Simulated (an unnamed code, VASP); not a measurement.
## One calculation of TePtCSeO, two programs

```
Pt Se Te O C
1.0
     3.84680    0.00000    0.00000
    -1.92340    3.33143    0.00000
     0.00000    0.00000   21.28246
Pt Se Te O C
1 1 1 1 1
Direct
  0.00000 0.00000 0.25509
  0.33333 0.66667 0.31634
  0.66667 0.33333 0.18795
  0.50000 0.33333 0.47609
  0.50000 0.33333 0.53013
```

Alike in both runs: task single point; functional PBE; dispersion D3(BJ); k mesh 9 × 9 × 1; occupations gaussian, width 0.05 eV; no spin polarisation.

|  | VASP | unnamed code |
| --- | --- | --- |
| version | VASP 6.6.1 | unnamed code |
| potentials or method | VASP PAW PBE potentials, release 64 (Pt, Se, Te, O, C) | scalar-relativistic, plane waves, PAW |
| plane-wave cutoff (eV) | 520 | 420 |
| valence electrons in the cell | 32 | 60 |

The unnamed code gave:

```
gap on the k mesh at the Fermi level (eV) : 0.97
least direct gap on the mesh (eV)         : 1.29
rms of the force components (eV/Å)        : 0.567
```

Question: Estimate VASP's values.

Answer: gap on the k mesh at the Fermi level (eV): 0.96; least direct gap on the mesh (eV): 1.28; rms of the force components (eV/Å): 0.260.

Atom by atom the forces differ by 0.307 eV/Å (rms over components). One of these differences is far larger than is usual between the two programs; its cause wasn't traced. The two sets of potentials don't hold the same shells in valence.

Caveats: the standard files for N, O and F lose accuracy on very short bonds; spin-orbit coupling is left out, which moves the levels of the heavy elements.

Run times:

- unnamed code: 30 s of wall time on 1 thread of an Intel Xeon Platinum 8488C (Sapphire Rapids), started by `dft run input.yaml --threads 1 --pin off --max-ram 3072MiB --backend cpu --events-out ev --progress --plain --runs-dir out`.

Each time is that of a single run on a host shared with other jobs, which can slow it. A run may also have computed things that aren't shown. The unnamed code was a development build. These times show the scale of the cost.
